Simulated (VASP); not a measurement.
Runs of VASP 6.6.1 on MgBe. Symmetry: P6mm, No. 183, hexagonal system. Conventional cell: a = 2.400 Å, b = 2.400 Å, c = 4.901 Å, α = 90.00°, β = 90.00°, γ = 120.00°. Mg (site symmetry 6mm) is surrounded by 1 Be at 2.22 Å and 6 Mg at 2.40 Å. Be (site symmetry 6mm) is surrounded by 1 Mg at 2.22 Å and 6 Be at 2.40 Å. The cell was built by a generator and needn't be a form met in nature.

| task | level | potentials or basis | cell | k mesh | cutoff (eV) | smearing | grid for exact exchange (PRECFOCK) | exchange at q = 0 | other keys | mesh quality | gap on the mesh (eV) | pressure (GPa) | relaxed volume (Å³/atom) | largest force (eV/Å) |
| --- | --- | --- | --- | --- | --- | --- | --- | --- | --- | --- | --- | --- | --- | --- |
| single point | PBEsol0 | VASP PAW PBE potentials, release 64 (Mg, Be) | as given | 7 × 7 × 3 | 520 | methfessel-paxton 0.2 eV | Fast | truncated | ISYM = 3; ALGO = Normal | coarse | none | 32.2 | - | 1.39 |
| relaxation of cell and atoms | r2SCAN | VASP PAW PBE potentials, release 64 (Mg, Be) | relaxed | 13 × 13 × 6 | 600 | methfessel-paxton 0.1 eV | - | - | - | not flagged | none | 0.0 | 17.18 | - |
| relaxation of cell and atoms | LAK | VASP PAW PBE potentials, release 64 (Mg, Be) | relaxed | 13 × 13 × 6 | 600 | methfessel-paxton 0.1 eV | - | - | - | not flagged | none | 0.0 | 17.10 | - |
| atomic charges | PBE0+D2 | VASP PAW PBE potentials, release 64 (Mg_pv, Be_sv) | as given | 7 × 7 × 3 | 520 | methfessel-paxton 0.1 eV | Fast | default | - | coarse | none | 31.6 | - | 1.36 |
| relaxation of cell and atoms | r2SCAN+D4 | VASP PAW PBE potentials, release 64 (Mg, Be) | relaxed | 13 × 13 × 6 | 600 | methfessel-paxton 0.1 eV | - | - | - | not flagged | none | 0.0 | (a) | 0.01 |
| relaxation of cell and atoms | PBEsol | VASP PAW PBE potentials, release 64 (Mg, Be) | relaxed | 13 × 13 × 6 | 600 | methfessel-paxton 0.2 eV | - | - | - | not flagged | none | 0.0 | 17.15 | - |

Alike in all rows: no spin polarisation.

Task: Estimate the missing entries.

Result: (a) 16.98.

Caveats: some runs use coarse meshes; the PAW data sets were made with another functional, which shifts forces and pressure a little; the volume moved by over 15 % at a fixed basis, so the end points are rough (some runs); the pressure on the cell as given is tens of GPa (some runs); pairwise dispersion overbinds metals, which lowers pressure and volume (some runs); atom-pairwise D2, TS and ULG terms overbind metals (some runs).

A gap of «none» marks a metal or a gap under the smearing width.

The runs don't all hold the same shells in valence.

Runs at the PBE level aren't shown here.

Cost: 6 timed runs behind this (inputs of 2 atoms) needed 48 s to 5.3 min of wall time each (median 3.7 min), on one MPI rank of Intel Xeon Platinum 8259CL (Skylake/Cascade Lake) or Intel Xeon Platinum 8559C (Emerald Rapids). Of these: PBEsol cell relaxation, 48 s; LAK cell relaxation, 3.5 min; PBEsol0 single point, 3.8 min; r2SCAN cell relaxation, 3.9 min; r2SCAN+D4 cell relaxation, 5.3 min. Launch command of the longest: `mpirun -np 1 vasp_std > vasp.out`. This isn't a like-for-like benchmark. The hosts were shared with other jobs.
